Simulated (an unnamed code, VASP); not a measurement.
# CsPbCl3 in two plane-wave programs, part 2 of 2

One calculation is typed for both programs; each brings its own data sets. How far apart do they land? The cell is generated by rule, not measured, and may not be a known phase. The cell is taken from a series of runs on this material, whose earlier steps may have relaxed, scaled, displaced or heated it; both programs get it as it stands.

VASP 6.6.1 and the unnamed code.

So far: Starting point; the unnamed code: relaxation of cell and atoms, PBE, pair 1.

### Step 3. VASP: relaxation of cell and atoms, PBE, pair 1

Level of this step: PBE; plane waves and PAW (Cs_sv, Pb_d, Cl); invented cell (VASP).

The same cell, functional and mesh now go to VASP, with its own data sets.

Lines of VASP's logs that name or quote its potential files are left out.

Contents of INCAR:

```
SYSTEM = CsPbCl3
PREC = Accurate
ENCUT = 500
EDIFF = 1E-07
NELM = 120
ISMEAR = 0
SIGMA = 0.01
LREAL = .FALSE.
ALGO = Normal
GGA = PE
NBANDS = 54
LORBIT = 11
LWAVE = .FALSE.
LCHARG = .FALSE.
ISIF = 3
IBRION = 2
NSW = 80
EDIFFG = -0.005
LASPH = .TRUE.
GGA_COMPAT = .FALSE.
NELMIN = 4
EFERMI = MIDGAP
KPAR = 2
```

Contents of POSCAR:

```
CsPbCl3
1.0
    4.0626490000      2.3455720000      6.4692840000
   -4.0626490000      2.3455720000      6.4692840000
    0.0000000000     -4.6911430000      6.4692840000
Cs Pb Cl
2 2 6
Direct
    0.7499999467      0.7499999467      0.7500001066
    0.2499999822      0.2499999822      0.2500000355
    0.4999999645      0.4999999645      0.5000000711
    0.0000000000      0.0000000000      0.0000000000
    0.3124765806      0.7499999798      0.1875234396
    0.6875233483      0.2499999492      0.8124767026
    0.1875233458      0.3124765476      0.7500001066
    0.8124765831      0.6875233814      0.2500000355
    0.2499999443      0.8124765451      0.6875235106
    0.7499999847      0.1875233838      0.3124766315
```

Contents of KPOINTS:

```
Automatic mesh
0
Gamma
6 6 6
0 0 0
```

Potentials, in the order of the species: Cs_sv, Pb_d and Cl (PBE family, release 64).

Run with:

```console
> mpirun -np 2 vasp_std
```

Numbers of over 12 decimals in the logs are rounded to 6 here.

Output:

```text
[banner, memory and clock lines left out]
running    2 mpi-ranks, on    1 nodes
 distrk:  each k-point on    1 cores,    2 groups
 distr:  one band on    1 cores,    1 groups

 POSCAR found type information on POSCAR CsPbCl
 POSCAR found :  3 types and      10 ions
 LDA part: xc-table for (Slater+PW92), standard interpolation
 POSCAR, INCAR and KPOINTS ok, starting setup
 FFT: planning ... GRIDC
 FFT: planning ... GRID_SOFT
 FFT: planning ... GRID
 WAVECAR not read
 entering main loop
       N       E                     dE             d eps       ncg     rms          rms(c)
DAV:   1     0.854114438028E+03    0.85411E+03   -0.36861E+04  3456   0.141E+03
DAV:   2     0.918075821652E+02   -0.76231E+03   -0.73165E+03  4108   0.343E+02
DAV:   3    -0.319893214366E+02   -0.12380E+03   -0.12309E+03  4464   0.161E+02
DAV:   4    -0.370500683869E+02   -0.50607E+01   -0.50421E+01  4562   0.404E+01
DAV:   5    -0.372520855342E+02   -0.20202E+00   -0.20187E+00  4564   0.703E+00    0.682E+00
DAV:   6    -0.352792415911E+02    0.19728E+01   -0.36020E+00  4854   0.155E+01    0.455E+00
DAV:   7    -0.351930195203E+02    0.86222E-01   -0.15551E+00  4980   0.517E+00    0.266E+00
DAV:   8    -0.352289017180E+02   -0.35882E-01   -0.20420E-01  4944   0.261E+00    0.426E-01
DAV:   9    -0.352233535727E+02    0.55481E-02   -0.38648E-02  5042   0.117E+00    0.196E-01
DAV:  10    -0.352248456158E+02   -0.14920E-02   -0.55981E-03  4192   0.274E-01    0.123E-01
DAV:  11    -0.352252830141E+02   -0.43740E-03   -0.69682E-04  4802   0.164E-01    0.324E-02
DAV:  12    -0.352253067729E+02   -0.23759E-04   -0.11430E-04  5464   0.619E-02    0.694E-03
DAV:  13    -0.352253088545E+02   -0.20816E-05   -0.80188E-06  4370   0.132E-02    0.312E-03
DAV:  14    -0.352253082197E+02    0.63474E-06   -0.63810E-07  4112   0.404E-03    0.143E-03
DAV:  15    -0.352253082627E+02   -0.42945E-07   -0.24743E-07  3064   0.365E-03
   1 F= -.35225308E+02 E0= -.35225308E+02  d E =-.352253E+02
 curvature:   0.00 expect dE= 0.000E+00 dE for cont linesearch  0.000E+00
 trial: gam= 0.00000 g(F)=  0.339E-05 g(S)=  0.254E-03 ort = 0.000E+00 (trialstep = 0.100E+01)
 search vector abs. value=  0.257E-03
 bond charge predicted
       N       E                     dE             d eps       ncg     rms          rms(c)
DAV:   1    -0.352280412217E+02   -0.27330E-02   -0.69200E-02  4794   0.189E+00    0.290E-01
DAV:   2    -0.352257948669E+02    0.22464E-02   -0.47939E-03  4738   0.458E-01    0.943E-02
DAV:   3    -0.352254571048E+02    0.33776E-03   -0.12469E-03  4634   0.239E-01    0.438E-02
DAV:   4    -0.352254605003E+02   -0.33955E-05   -0.56973E-05  5162   0.474E-02    0.168E-02
DAV:   5    -0.352254663908E+02   -0.58906E-05   -0.91368E-06  4818   0.167E-02    0.608E-03
DAV:   6    -0.352254693093E+02   -0.29184E-05   -0.61431E-07  3680   0.515E-03    0.141E-03
DAV:   7    -0.352254697859E+02   -0.47665E-06   -0.63058E-08  2376   0.225E-03    0.426E-04
DAV:   8    -0.352254695190E+02    0.26690E-06   -0.35849E-08  2304   0.143E-03    0.134E-04
DAV:   9    -0.352254694654E+02    0.53617E-07   -0.13452E-08  2304   0.976E-04
   2 F= -.35225469E+02 E0= -.35225469E+02  d E =-.161203E-03
 trial-energy change:   -0.000161  1 .order   -0.000161   -0.000257   -0.000066
 step:   1.3447(harm=  1.3447)  dis= 0.00022  next Energy=   -35.225481 (dE=-0.173E-03)
 reached required accuracy - stopping structural energy minimisation
```

From OUTCAR (step 3):

```text
ion  position               nearest neighbor table
   1  0.750  0.750  0.750-
   2  0.250  0.250  0.250-
   3  0.500  0.500  0.500-   9 2.89  10 2.89   6 2.89   5 2.89   8 2.89   7 2.89
   4  0.000  0.000  0.000-   9 2.89   7 2.89   6 2.89   5 2.89  10 2.89   8 2.89
   5  0.312  0.750  0.188-   4 2.89   3 2.89
   6  0.688  0.250  0.812-   4 2.89   3 2.89
   7  0.188  0.312  0.750-   4 2.89   3 2.89
   8  0.812  0.688  0.250-   4 2.89   3 2.89
   9  0.250  0.812  0.688-   4 2.89   3 2.89
  10  0.750  0.188  0.312-   3 2.89   4 2.89

  LATTYP: Found a trigonal (rhomboedric) cell.
 ALAT       =     7.9911487359
 COS(alpha) =     0.4830718149

 Subroutine GETGRP returns: Found 12 space group operations
 (whereof  6 operations were pure point group operations)

The static configuration has the point symmetry S_6 .
 The point group associated with its full space group is D_3d.

 Found     32 irreducible k-points:

   k-points           NKPTS =     32   k-points in BZ     NKDIM =     32   number of bands    NBANDS=     54

   dimension x,y,z NGX =    60 NGY =   60 NGZ =   60
   dimension x,y,z NGXF=   120 NGYF=  120 NGZF=  120

   ENCUT  =  500.0 eV  36.75 Ry    6.06 a.u.  14.57 14.57 14.57*2*pi/ulx,y,z

   NELECT =      88.0000    total number of electrons

 k-points in reciprocal lattice and weights: Automatic mesh
   0.00000000  0.00000000  0.00000000       0.005
   0.16666667 -0.00000000  0.00000000       0.028
   0.33333333 -0.00000000 -0.00000000       0.028
   0.50000000 -0.00000000  0.00000000       0.014
   0.16666667  0.16666667  0.00000000       0.028
   0.33333333  0.16666667 -0.00000000       0.056
   0.50000000  0.16666667  0.00000000       0.056
  -0.33333333  0.16666667  0.00000000       0.056
  -0.16666667  0.16666667  0.00000000       0.028
[...]
-0.33333333  0.50000000  0.33333333       0.028
   0.50000000  0.50000000  0.50000000       0.005

 average (electrostatic) potential at core
       1 -49.4737       2 -49.4737       3 -95.9984       4 -95.9984       5 -93.6754
       6 -93.6754       7 -93.6754       8 -93.6754       9 -93.6754      10 -93.6754

 E-fermi :   2.0147

 k-point     1 :       0.0000    0.0000    0.0000
  band No.  band energies     occupation
    ...
     40      -0.9429      2.00000
     41      -0.8070      2.00000
     42      -0.8070      2.00000
     43      -0.7597      2.00000
     44       0.7897      2.00000
     45       3.2397      0.00000
     46       3.3142      0.00000
     47       3.3142      0.00000
     48       4.9899      0.00000
     49       6.0922      0.00000
    ...

 k-point     2 :       0.1667   -0.0000    0.0000
  band No.  band energies     occupation
    ...
     40      -0.9493      2.00000
     41      -0.8298      2.00000
     42      -0.8245      2.00000
     43      -0.7575      2.00000
     44       0.4854      2.00000
     45       3.4555      0.00000
     46       3.5470      0.00000
     47       3.6259      0.00000
     48       5.1607      0.00000
     49       6.1031      0.00000
    ...

 k-point     3 :       0.3333   -0.0000   -0.0000
  band No.  band energies     occupation
    ...
     40      -0.9469      2.00000
     41      -0.8852      2.00000
     42      -0.8624      2.00000
     43      -0.7551      2.00000
     44      -0.1324      2.00000
     45       4.0129      0.00000
     46       4.1480      0.00000
     47       4.3092      0.00000
     48       5.3788      0.00000
     49       5.6229      0.00000
    ...

  Total       -0.0254502     -0.0254502     -0.0476722      0.0000000     -0.0000000      0.0000000
  in kB       -0.1104504     -0.1104504     -0.2068912      0.0000000     -0.0000000      0.0000000
  external PRESSURE =      -0.1425974 kB  Pullay stress =       0.0000000 kB

  energy-cutoff  :      500.00
  volume of cell :      369.18
      direct lattice vectors                 reciprocal lattice vectors
     4.060116204  2.344109689  6.464964194     0.123149185  0.071100210  0.051559962
    -4.060116204  2.344109689  6.464964194    -0.123149185  0.071100210  0.051559962
     0.000000000 -4.688218379  6.464964194     0.000000000 -0.142200419  0.051559973

 POSITION                                       TOTAL-FORCE (eV/Angst)
 -----------------------------------------------------------------------------------
      0.00000     -0.00000     14.54617        -0.000000      0.000000     -0.000000
      0.00000     -0.00000      4.84872        -0.000000      0.000000      0.000000
      0.00000     -0.00000      9.69745        -0.000000      0.000000     -0.000000
      0.00000     -4.68822      6.46496        -0.000000      0.000000     -0.000000
     -1.77648      1.61127      8.08121        -0.001163     -0.002014      0.000000
      1.77648     -1.61127     11.31369         0.001163      0.002014     -0.000000
     -0.50716     -2.34411      8.08121         0.002326      0.000000      0.000000
      0.50716      2.34411     11.31369        -0.002326      0.000000     -0.000000
     -2.28364     -0.73284     11.31369         0.001163     -0.002014      0.000000
      2.28364      0.73284      8.08121        -0.001163      0.002014     -0.000000
 -----------------------------------------------------------------------------------
    total drift:                                0.000116      0.002835      0.000859

  FREE ENERGIE OF THE ION-ELECTRON SYSTEM (eV)
  ---------------------------------------------------
  free  energy   TOTEN  =       -35.2254694654 eV

  energy  without entropy=      -35.2254694654  energy(sigma->0) =      -35.22546947

 reached required accuracy - stopping structural energy minimisation

 total charge
# of ion       s       p       d       tot
------------------------------------------
    1        1.832   4.714   0.015   6.561
    2        1.832   4.714   0.015   6.561
    3        1.517   0.392   9.851  11.760
    4        1.517   0.392   9.851  11.760
    5        1.598   3.524   0.000   5.122
    6        1.598   3.524   0.000   5.122
    7        1.598   3.524   0.000   5.122
    8        1.598   3.524   0.000   5.122
    9        1.598   3.524   0.000   5.122
   10        1.598   3.524   0.000   5.122
--------------------------------------------------
tot         16.288  31.356  19.732  67.376

[... 3 further parts left out ...]
```

CONTCAR:

```
CsPbCl3
   1.00000000000000
     4.0601162040760617    2.3441096888377562    6.4649641935236613
    -4.0601162040760617    2.3441096888377562    6.4649641935236613
     0.0000000000000000   -4.6882183789666874    6.4649641937657645
  Cs              Pb              Cl
     2     2     6
Direct
     0.7499999467000009    0.7499999467000009    0.7500001065999982
     0.2499999822000021    0.2499999822000021    0.2500000355000012
     0.4999999644999988    0.4999999644999988    0.5000000710999970
     0.0000000000000000    0.0000000000000000    1.0000000000000000
     0.3124562658489507    0.7499999798000019    0.1875437543510474
     0.6875436630510452    0.2499999492000029    0.8124563878489537
     0.1875436605510503    0.3124562328489515    0.7500001065999982
     0.8124562683489527    0.6875436961510462    0.2500000355000012
     0.2499999443000007    0.8124562303489495    0.6875438253510497
     0.7499999846999970    0.1875436985510463    0.3124563167489496
```

### Step 4. Differences

Known differences besides the potentials themselves: fixed occupations in the unnamed code, narrow Gaussian smearing in VASP; the cutoff is 420 eV in the unnamed code and 500 eV in VASP; the unnamed code adds a Pulay correction to the stress that steers its cell, VASP none. Total energies have different zeros and are not compared.

Both answers:

```tsv
quantity	unnamed code	VASP	difference
volume (Å³)	369.88	369.18	+0.19 %
edge a after relaxation, in the typed setting (Å)	7.991	7.986	+0.07 %
```

### Step 5. VASP: relaxation of cell and atoms, PBE, pair 2

The relaxed volume is the usual yardstick between codes: in a stiff, nearly cubic crystal its relative difference is about their pressure difference at one cell divided by the bulk modulus.

INCAR is that of step 3.

Contents of POSCAR:

```
CsPbCl3
1.0
   -4.0106110000      5.6590240000      4.0674180000
    4.0106110000     -5.6590240000      4.0674180000
    4.0106110000      5.6590240000     -4.0674180000
Cs Pb Cl
2 2 6
Direct
    0.7609181058      0.0109181058      0.7500000000
    0.2390817713      0.9890817713      0.2500000000
    0.0000000000      0.5000000000      0.5000000000
    0.5000000000      0.5000000000      0.0000000000
    0.6726612559      0.4226612559      0.2500000000
    0.3273387441      0.5773387441      0.7500000000
    0.2074513202      0.4999999377      0.2074512579
    0.7925486798      0.4999999377      0.7925486174
    0.7925486798      0.0000000623      0.2925487421
    0.2074512319      0.9999999377      0.7074511695
```

KPOINTS is that of step 3.

Run with:

```console
> mpirun -np 2 vasp_std
```

Output:

```text
[... set-up lines as in an earlier step ...]
 entering main loop
       N       E                     dE             d eps       ncg     rms          rms(c)
DAV:   1     0.859953036035E+03    0.85995E+03   -0.37223E+04  5024   0.142E+03
DAV:   2     0.934698586076E+02   -0.76648E+03   -0.73796E+03  5932   0.343E+02
DAV:   3    -0.317464494867E+02   -0.12522E+03   -0.12424E+03  6404   0.161E+02
DAV:   4    -0.370671632124E+02   -0.53207E+01   -0.53008E+01  6440   0.409E+01
[...]
DAV:  13    -0.352360223578E+02   -0.30602E-05   -0.10921E-05  6196   0.156E-02    0.360E-03
DAV:  14    -0.352360217403E+02    0.61752E-06   -0.71136E-07  6362   0.426E-03    0.120E-03
DAV:  15    -0.352360217896E+02   -0.49271E-07   -0.26047E-07  4630   0.381E-03
   1 F= -.35236022E+02 E0= -.35236022E+02  d E =-.352360E+02
[...]
N       E                     dE             d eps       ncg     rms          rms(c)
DAV:   1    -0.352379259751E+02   -0.19042E-02   -0.48261E-02  6920   0.158E+00    0.242E-01
DAV:   2    -0.352363568814E+02    0.15691E-02   -0.33360E-03  6802   0.382E-01    0.788E-02
DAV:   3    -0.352361215269E+02    0.23535E-03   -0.86976E-04  6674   0.200E-01    0.366E-02
DAV:   4    -0.352361258344E+02   -0.43075E-05   -0.40755E-05  7378   0.399E-02    0.140E-02
DAV:   5    -0.352361307948E+02   -0.49604E-05   -0.63563E-06  6970   0.138E-02    0.518E-03
DAV:   6    -0.352361332630E+02   -0.24682E-05   -0.42098E-07  5212   0.424E-03    0.118E-03
DAV:   7    -0.352361336639E+02   -0.40089E-06   -0.43527E-08  3386   0.186E-03    0.365E-04
DAV:   8    -0.352361334371E+02    0.22675E-06   -0.24433E-08  3312   0.119E-03    0.115E-04
DAV:   9    -0.352361333890E+02    0.48143E-07   -0.93900E-09  3306   0.812E-04
   2 F= -.35236133E+02 E0= -.35236133E+02  d E =-.111599E-03
 trial-energy change:   -0.000112  1 .order   -0.000112   -0.000179   -0.000045
 step:   1.3409(harm=  1.3321)  dis= 0.00026  next Energy=   -35.236141 (dE=-0.119E-03)
 reached required accuracy - stopping structural energy minimisation
```

Parts of OUTCAR (step 5):

```text
  Total       -0.0302824     -0.0316300     -0.0184528      0.0000000      0.0000000      0.0000000
  in kB       -0.1316026     -0.1374589     -0.0801929      0.0000000      0.0000000      0.0000000
  external PRESSURE =      -0.1164181 kB  Pullay stress =       0.0000000 kB

 POSITION                                       TOTAL-FORCE (eV/Angst)
 -----------------------------------------------------------------------------------
      0.00000      8.48375      0.08875        -0.000000     -0.000000     -0.001019
      4.00851     -2.82792      3.97659         0.000000      0.000000      0.001019
      0.00000      5.65583      4.06534        -0.000000      0.000000      0.000000
      0.00000      0.00000      4.06534        -0.000000     -0.000000      0.000000
     -0.00000      2.82792      3.43672         0.000000      0.000000      0.002446
      4.00851      2.82792      0.62863        -0.000000     -0.000000     -0.002446
      2.00425     -0.48119      2.03267         0.000000      0.001445      0.000000
      2.00425      6.13702      2.03267        -0.000000     -0.001445      0.000000
     -2.00425      6.13702      2.03267         0.000000     -0.001445      0.000000
      6.01276     -0.48119      2.03267        -0.000000      0.001445      0.000000
 -----------------------------------------------------------------------------------
    total drift:                                0.000923      0.002188     -0.001729

  FREE ENERGIE OF THE ION-ELECTRON SYSTEM (eV)
  ---------------------------------------------------
  free  energy   TOTEN  =       -35.2361333890 eV

  energy  without entropy=      -35.2361333890  energy(sigma->0) =      -35.23613339

[... 1 part as in an earlier step ...]

[... 3 further parts left out ...]
[key lines of the parts left out:]
E-fermi :   2.0188
```

The run keeps the 8 symmetry operations of its start, so it cannot find a distortion of lower symmetry.

### Step 6. The unnamed code: relaxation of cell and atoms, PBE, pair 2

The same cell, functional and mesh now go to the unnamed code, which takes its cutoff from its data sets.

The cell is taken from a series of runs on this material, whose earlier steps may have relaxed, scaled, displaced or heated it; both programs get it as it stands.

Contents of input.yaml:

```yaml
crystal:
  lattice:
    - [-4.0106109205, 5.6590237509, 4.0674177153]
    - [4.0106109205, -5.6590237509, 4.0674177153]
    - [4.0106109205, 5.6590237509, -4.0674177153]
  atoms:
    - { symbol: Cs, position: [0.7609181612, 0.0109181612, 0.75] }
    - { symbol: Cs, position: [0.2390818388, 0.9890818388, 0.25] }
    - { symbol: Pb, position: [0.0, 0.5, 0.5] }
    - { symbol: Pb, position: [0.5, 0.5, 0.0] }
    - { symbol: Cl, position: [0.6726612452, 0.4226612452, 0.25] }
    - { symbol: Cl, position: [0.3273387548, 0.5773387548, 0.75] }
    - { symbol: Cl, position: [0.2074512957, 0.5, 0.2074512957] }
    - { symbol: Cl, position: [0.7925487043, 0.5, 0.7925487043] }
    - { symbol: Cl, position: [0.7925487043, 0.0, 0.2925487043] }
    - { symbol: Cl, position: [0.2074512957, 0.0, 0.7074512957] }
kpoints:
  mp_grid: { grid: [6, 6, 6] }
hamiltonian:
  xc: pbe
  pseudopotentials: { kind: paw, paw: { folder: soft_1 } }
scf:
  occupations: { method: fixed }
output:
  forces: true
  stress: true
  eigenvalues: true
relax:
  adjacent_minimum: "off"
  f_tol: 0.001
  max_steps: 60
  cell: { stress_tol: 0.01 }
```

Run with:

```console
> dft run input.yaml --threads 8 --pin off --max-ram 16384MiB --backend cpu --events-out ev --progress --plain --runs-dir out
```

Output:

```text
[...]
Crystal: 10 atoms, lattice volume = 369.259 Å³
Basis set: ecut = 420 eV, 7255 PW (Γ), exchange–correlation on 108×108×108 points (8 copies of the dense FFT grid, shifted against one another)
Bands: 54, of which v1, the nominal top of the filled ones, is band 44 counted from 1 (43 counted from 0)
Symmetry: 8 space group operations
[...]
k-points: 46 of 216
[...]
- { symbol: Pb, position: [0.0, 0.5, 0.5] }
    - { symbol: Pb, position: [0.500000, 0.500000, 0.0] }
    - { symbol: Cl, position: [0.6726612452, 0.4226612452, 0.25] }
    - { symbol: Cl, position: [0.327339, 0.5773387548, 0.75] }
    - { symbol: Cl, position: [0.207451, 0.5, 0.207451] }
    - { symbol: Cl, position: [0.792549, 0.5, 0.792549] }
    - { symbol: Cl, position: [0.7925487043, -2.7755575615628914e-17, 0.2925487043] }
    - { symbol: Cl, position: [0.207451, 2.7755575615628914e-17, 0.707451] }
[key lines of the parts left out:]
SCF converged after 6 iterations
Free energy (F): -41651.920150 eV
Fermi energy:    2.981630 eV
P = ⅓ Tr σ = 0.0001 GPa (0.001 kbar)
```

It took 20 s on 8 threads of Arm Neoverse V1, shared host; peak memory 1.6 GiB.

### Step 7. Side by side

Compared:

```tsv
quantity	unnamed code	VASP	difference
volume (Å³)	369.26	368.67	+0.16 %
edge a after relaxation, in the typed setting (Å)	8.041	8.036	+0.05 %
```

### Step 8. Outcome

```yaml
difference_in_volume_relaxation_of_cell_and_atoms_pbe_pair_1: 0.19 %
difference_in_volume_relaxation_of_cell_and_atoms_pbe_pair_2: 0.16 %
```

In words: The difference in volume is 0.19 % (relaxation of cell and atoms, PBE, pair 1), within the 1.2 % picked in this series as the mark of a large difference, as far as the stopping tolerances let one tell. Such differences can come from data sets, numerical settings and the points named under the comparisons, not from the functional's error against experiment.

[Lines on the potential files, build, host, timing and source positions are cut from VASP's logs without a mark.]

[Logs are printed without paths, hosts, clocks, repeated set-up lines and the standing remarks that a program may print on its own settings, such as how far it seeks lower states.]

[Hosts, paths, dates, database ids (printed as entryN), source tags and the programs' standing remarks are cut or masked in the printed files.]

[VASP runs that did not converge can be left out without a line of their own.]
